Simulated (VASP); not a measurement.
```
FeSi
1.0
    4.44682     0.00000     0.00000
    0.00000     4.44682     0.00000
    0.00000     0.00000     4.44682
Fe Si
4 4
Direct
  0.86339   0.63661   0.36339
  0.36339   0.86339   0.63661
  0.13661   0.13661   0.13661
  0.63661   0.36339   0.86339
  0.15907   0.34093   0.65907
  0.65907   0.15907   0.34093
  0.84093   0.84093   0.84093
  0.34093   0.65907   0.15907
```

Computed with PBE GGA, VASP's PBE PAW potentials (set 64) (plane waves; VASP 6.6.1). Numerical set-up: 480 eV cut-off, 8×8×8 Γ-centred mesh, Gaussian smearing of 0.050 eV, potentials Fe Si.

Each row applies one change to this cell, which was relaxed at other settings and keeps the small stress of the first row; at a fixed cut-off the stress holds a Pulay part, so it need not integrate to ΔE exactly. Stress is in GPa, positive when the cell is compressed; gaps are those on the k-mesh, and 0.00 means metallic.

| change | ΔE (meV/atom) | σxx | σyy | σzz | largest shear component, with its sign (GPa) | largest force (eV/Å) | gap (eV) |
|---|---|---|---|---|---|---|---|
| none | 0.0 | 0.16 | 0.16 | 0.16 | 0.00 | 0.016 | 0.16 |
| isotropic strain of +0.5 % with the ions relaxed | 1.4 | -2.97 | -2.97 | -2.97 | 0.00 | 0.001 | 0.16 |
| isotropic strain of -0.5 % with the ions relaxed | 2.0 | 3.63 | 3.63 | 3.63 | 0.00 | 0.004 | 0.16 |
| isotropic strain of +1.0 % with the ions relaxed | 6.0 | -5.88 | -5.88 | -5.88 | 0.00 | 0.001 | 0.16 |
| isotropic strain of -1.0 % with the ions relaxed | 7.5 | 7.33 | 7.33 | 7.33 | 0.00 | 0.002 | 0.16 |
| isotropic strain of +1.5 % with the ions relaxed | 13.6 | -8.60 | -8.60 | -8.60 | 0.00 | 0.003 | 0.16 |
| isotropic strain of -1.5 % with the ions relaxed | ? | ? | ? | ? | ? | ? | ? |
| isotropic strain of +2.0 % with the ions relaxed | 24.1 | -11.08 | -11.08 | -11.08 | 0.00 | 0.003 | 0.16 |
| isotropic strain of -2.0 % with the ions relaxed | 30.3 | 15.65 | 15.65 | 15.65 | 0.00 | 0.001 | 0.15 |
| isotropic strain of +2.5 % with the ions relaxed | 37.2 | -13.34 | -13.34 | -13.34 | 0.00 | 0.002 | 0.16 |
| isotropic strain of -2.5 % with the ions relaxed | 48.0 | 20.25 | 20.25 | 20.25 | 0.00 | 0.002 | 0.15 |
| isotropic strain of +3.0 % with the ions relaxed | ? | ? | ? | ? | ? | ? | ? |
| isotropic strain of -3.0 % with the ions relaxed | 70.1 | 25.20 | 25.20 | 25.20 | 0.00 | 0.002 | 0.15 |

Task: Fill in the missing entries.

Result: 
- isotropic strain of +3.0 % with the ions relaxed, ΔE (meV/atom): 52.8
- isotropic strain of +3.0 % with the ions relaxed, σxx: -15.41
- isotropic strain of +3.0 % with the ions relaxed, σyy: -15.41
- isotropic strain of +3.0 % with the ions relaxed, σzz: -15.41
- isotropic strain of +3.0 % with the ions relaxed, largest shear component, with its sign (GPa): 0.00
- isotropic strain of +3.0 % with the ions relaxed, largest force (eV/Å): 0.003
- isotropic strain of +3.0 % with the ions relaxed, gap (eV): 0.16
- isotropic strain of -1.5 % with the ions relaxed, ΔE (meV/atom): 16.9
- isotropic strain of -1.5 % with the ions relaxed, σxx: 11.34
- isotropic strain of -1.5 % with the ions relaxed, σyy: 11.34
- isotropic strain of -1.5 % with the ions relaxed, σzz: 11.34
- isotropic strain of -1.5 % with the ions relaxed, largest shear component, with its sign (GPa): 0.00
- isotropic strain of -1.5 % with the ions relaxed, largest force (eV/Å): 0.004
- isotropic strain of -1.5 % with the ions relaxed, gap (eV): 0.16

Failed runs are left out, and for metals the shear rows, which the mesh's noise covers.

The compound is FeSi in the B20 structure. The run is not spin-polarised, so no magnetic state was tried.
